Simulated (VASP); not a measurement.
A cell of Ag (fcc) near equilibrium:

```
CELL_PARAMETERS angstrom
      0.00000     2.07058     2.07058
      2.07058     0.00000     2.07058
      2.07058     2.07058     0.00000
ATOMIC_POSITIONS crystal
  Ag 0.00000 0.00000 0.00000
```

These are PBE GGA, VASP's PBE PAW potentials (set 64) (plane waves; VASP 6.6.1) values and carry that method's errors.

| run | ΔE (meV/atom) | σxx | σyy | σzz | largest shear component, with its sign (GPa) | largest force (eV/Å) |
|---|---|---|---|---|---|---|
| as it is | 0.0 | 0.41 | 0.41 | 0.41 | 0.00 | 0.000 |
| after one change | 2.9 | -1.86 | -2.15 | -2.15 | 0.00 | 0.000 |
Stress is in GPa, positive when the cell is compressed.

Q: Which change was made?
(A) isotropic strain of +2.0 %
(B) uniaxial strain of +1.0 % along z
(C) biaxial strain of +1.5 % in the yz plane
(D) isotropic strain of -1.5 %

A: C, biaxial strain of +1.5 % in the yz plane

The compound is Ag in the fcc structure.
